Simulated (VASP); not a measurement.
All values below come from HSE06 screened hybrid, VASP's PBE PAW potentials (set 64) (plane waves; VASP).

The input files of a VASP run:

INCAR:
```
AEXX = 0.25
ALGO = Normal
EDIFF = 1E-5
ENCUT = 400
GGA = PE
HFSCREEN = 0.2
ISIF = 0
ISMEAR = 0
ISYM = 0
LASPH = .True.
LCHARG = .False.
LHFCALC = .True.
LMAXMIX = 4
LREAL = Auto
LWAVE = .False.
NELECT = 298.0
NELM = 50
NELMIN = 4
PREC = Normal
PRECFOCK = Fast
SIGMA = 0.05
SYSTEM = CaGa35N36
```

File POSCAR:
```
CaGa35N36
1
    4.8683178927    -8.4321738171     0.0000000000
    4.8683178927     8.4321738171     0.0000000000
    0.0000000000     0.0000000000    10.5562839806
Ga N Ca
35 36 1
Direct
  0.2219878596   0.1108306959   0.2505072978
  0.1098299762   0.2201410927   0.9998803042
  0.2220828006   0.1109681837   0.7488274375
  0.1081586491   0.2212680112   0.4995619491
  0.2169825311   0.4417642745   0.2473816078
  0.1097857833   0.5561902385   0.9998727740
  0.2214260252   0.4438190472   0.7551180941
  0.1082533237   0.5533314433   0.4996269999
  0.2220703155   0.7777100940   0.2504720405
  0.1110449112   0.8887792973   0.9995785412
  0.2221283046   0.7773918625   0.7488789259
  0.1108505834   0.8886135000   0.4995590314
  0.5547952324   0.1105929507   0.2510694535
  0.4435157887   0.2201126998   0.9998913082
  0.5554819598   0.1108014448   0.7492534996
  0.4462270572   0.2214141388   0.4995479730
  0.5577025286   0.4417118604   0.2474306762
  0.4443913022   0.5554927397   0.0006769018
  0.5552524513   0.4438284136   0.7551016490
  0.5578552959   0.7824936657   0.2474613960
  0.4436562793   0.8899203272   0.9998064620
  0.5553802093   0.7775174907   0.7550625394
  0.4462713583   0.8911962490   0.4996241447
  0.8889854662   0.1106498846   0.2510724277
  0.7777576133   0.2221590543   0.0005370819
  0.8885245241   0.1107704383   0.7492564445
  0.7775462657   0.2219357077   0.4985358611
  0.8890058162   0.4450075300   0.2510687531
  0.7794740819   0.5561532362   0.9998009257
  0.8885180663   0.4440178554   0.7492138658
  0.7778096870   0.5531943332   0.4995298129
  0.8888633560   0.7777259636   0.2504728918
  0.7796406325   0.8899547595   0.9998331655
  0.8885120207   0.7773097189   0.7489120473
  0.7778556019   0.8909619533   0.4996476031
  0.2222379921   0.1113299391   0.4388172433
  0.1096677689   0.2191757466   0.1865016278
  0.2218642871   0.1104800130   0.9369236611
  0.1110297022   0.2223639866   0.6887654401
  0.1954020573   0.4308609165   0.4297883038
  0.1097017527   0.5570496603   0.1864734741
  0.2195493996   0.4430362917   0.9433572873
  0.1110405232   0.5549570152   0.6887966059
  0.2222740521   0.7773080218   0.4388174739
  0.1109938964   0.8887350045   0.1880815634
  0.2219165450   0.7779155012   0.9369592222
  0.1109126399   0.8885732621   0.6876306115
  0.5548660951   0.1105939729   0.4387750051
  0.4426379131   0.2191835014   0.1865022886
  0.5561936741   0.1113770845   0.9373422200
  0.4445076137   0.2223465234   0.6887650136
  0.5680925780   0.4311559020   0.4298927877
  0.4441640199   0.5553440041   0.1913583183
  0.5565838113   0.4430014727   0.9433640133
  0.4439625419   0.5550237206   0.7119583782
  0.5681675085   0.8033166297   0.4299374751
  0.4427575128   0.8899246519   0.1864471847
  0.5567781977   0.7801627779   0.9432801633
  0.4445763855   0.8883260686   0.6888035774
  0.8887049085   0.1103870761   0.4387960011
  0.7776498991   0.2221726954   0.1890282471
  0.8884073585   0.1113802968   0.9373559247
  0.7775884668   0.2219444816   0.6872401363
  0.8887949365   0.4447503947   0.4387912751
  0.7803190356   0.5570432687   0.1864973369
  0.8883635470   0.4436687342   0.9373266521
  0.7768292863   0.5548660058   0.6888043603
  0.8881422119   0.7772511047   0.4387918517
  0.7803922884   0.8899446683   0.1864786235
  0.8893079226   0.7778819047   0.9369930002
  0.7769612148   0.8882430057   0.6888332370
  0.4436667977   0.5550055384   0.4966065270
```

File KPOINTS:
```
Regular mesh
0
gamma
  1 1 1
```

POTCAR, in this order: Ga N Ca_sv (PBE.64 set). Program: vasp_gam. Read from the step before: WAVECAR.

The resulting files:

**OSZICAR**
```
       N       E                     dE             d eps       ncg     rms          rms(c)
DAV:   1    -0.512899325629E+03   -0.51290E+03   -0.22515E+01   372   0.123E+01    0.947E+00
DAV:   2    -0.513057590726E+03   -0.15827E+00   -0.70153E-01   447   0.149E+00    0.648E+00
DAV:   3    -0.513009195002E+03    0.48396E-01   -0.22920E-02   429   0.413E-01    0.376E+00
DAV:   4    -0.512989391102E+03    0.19804E-01   -0.16008E-02   447   0.241E-01    0.213E+00
DAV:   5    -0.512983458983E+03    0.59321E-02   -0.41578E-03   474   0.122E-01    0.118E+00
DAV:   6    -0.512981324662E+03    0.21343E-02   -0.10250E-03   465   0.736E-02    0.658E-01
DAV:   7    -0.512980604068E+03    0.72059E-03   -0.33504E-04   468   0.451E-02    0.365E-01
DAV:   8    -0.512980370092E+03    0.23398E-03   -0.11239E-04   438   0.265E-02    0.203E-01
DAV:   9    -0.512980297876E+03    0.72216E-04   -0.36310E-05   333   0.143E-02    0.112E-01
DAV:  10    -0.512980277872E+03    0.20005E-04   -0.13467E-05   231   0.881E-03    0.613E-02
DAV:  11    -0.512980274031E+03    0.38410E-05   -0.60748E-06   249   0.490E-03
   1 F= -.51298027E+03 E0= -.51298027E+03  d E =-.386336E-19
```

OUTCAR:
```
------------------------ aborting loop because EDIFF is reached ----------------------------------------
  volume of cell :      866.68
      direct lattice vectors                 reciprocal lattice vectors
     4.868317893 -8.432173817  0.000000000     0.102704879 -0.059296690  0.000000000
     4.868317893  8.432173817  0.000000000     0.102704879  0.059296690  0.000000000
     0.000000000  0.000000000 10.556283981     0.000000000  0.000000000  0.094730305
  FREE ENERGIE OF THE ION-ELECTRON SYSTEM (eV)
  ---------------------------------------------------
  free  energy   TOTEN  =      -512.9802740305 eV

  energy  without entropy=     -512.9802740305  energy(sigma->0) =     -512.98027403

  exchange ACFDT corr.  =         0.00000000  see jH, gK, PRB 81, 115126
```
(Selected blocks of OUTCAR.)

The cell is charged, with a uniform compensating background. The supercell is sampled at Γ alone, which is coarse: total energies, pressure and levels can be off, energies of defects by several tenths of an eV.

The cell is a supercell with a defect, built from GaN (wurtzite): Ca_Ga, charge -3. Ca on a Ga site is a single acceptor, which is full at charge -1. The two further electrons fill the bottom of the host's conduction band, so this is not a bound charge state of the defect. The cell's shape comes from a PBE relaxation. The run is not spin-polarised, so no state with unpaired spins was tried.
